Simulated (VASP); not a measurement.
PbI2 (1T layered) is relaxed at rising pressure, each step from the one before. Symmetry mostly holds the structure type, and other phases were not tried. The mesh follows the cell, and a change of mesh leaves a small step in the series.

Input:

```xyz
3
Lattice="2.2694 -3.9307 0.0000 2.2694 3.9307 0.0000 0.0000 0.0000 7.0321" Properties=species:S:1:pos:R:3 pbc="T T T"
Pb     0.0000     0.0000     0.0000
I      2.2694     1.3102     1.8675
I      2.2694    -1.3102     5.1646
```

Calculation: PBEsol GGA, VASP's PBE PAW potentials (set 64) (plane waves; VASP). Numerical set-up: 500 eV cut-off, 6×6×3 Γ-centred mesh, Gaussian smearing of 0.050 eV up to 10 GPa and first-order Methfessel–Paxton smearing of 0.1 eV at 20 and 30 GPa, potentials Pb_d I.

Without a dispersion term in the relaxation, distances and binding between the weakly bound layers, chains or molecules are unreliable, and so is what depends on them.

```csv
P (GPa),V (Å³/atom),H − H(0) (eV/atom),space group,k-mesh
0,41.82,0.000,P-3m1,6×6×3
5,…,…,P-3m1,6×6×4
10,30.75,2.165,P-3m1,6×6×4
20,26.42,3.945,P-3m1,10×10×5
30,…,…,P-3m1,10×10×5
```

Question: Complete the blanks.

Answer: 
- 5, V (Å³/atom): 34.10
- 5, H − H(0) (eV/atom): 1.157
- 30, V (Å³/atom): 23.94
- 30, H − H(0) (eV/atom): 5.511

Pressures at which the relaxation failed are left out.

The compound is PbI2 in the 1T layered structure.
